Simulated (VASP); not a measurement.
A convergence study with VASP on CdTe (zinc blende): one setting is varied, all else stays as given below, so the limit is that of these other settings.

```yaml
crystal:
  lattice:
    - [0.00000, 3.24000, 3.24000]
    - [3.24000, 0.00000, 3.24000]
    - [3.24000, 3.24000, 0.00000]
  atoms:
    - { symbol: Cd, position: [0.00000, 0.00000, 0.00000] }
    - { symbol: Te, position: [0.25000, 0.25000, 0.25000] }
```

All values below come from PBEsol GGA, VASP's PBE PAW potentials (set 64) (plane waves; VASP). The tightest run used: 550 eV cut-off, 16×16×16 Γ-centred mesh, tetrahedra with Blöchl corrections, potentials Cd Te.

Gaps are read on the run's mesh, which can miss a band edge.

```
setting     E (eV/atom)  pressure (GPa)  gap on the mesh (eV)  irreducible k-points
----------  -----------  --------------  --------------------  --------------------
3×3×3 mesh      -2.6128            1.22                 0.623                     4
4×4×4 mesh      -2.7111            0.57                 0.649                     8
5×5×5 mesh      -2.7347            0.40                 0.658                    10
6×6×6 mesh      -2.7415            0.35                 0.662                    16
```

Q: These are the cheaper rows. Estimate the results at 16×16×16 mesh, and how far the last row shown lies from them.

A: 
| quantity | tightest run | last row shown is off by |
|---|---|---|
| E (eV/atom) | -2.7450 | 0.0035 |
| pressure (GPa) | 0.33 | 0.02 |
| gap on the mesh (eV) | 0.664 | -0.003 |

The compound is CdTe in the zinc blende structure. The cell was not relaxed at this level.
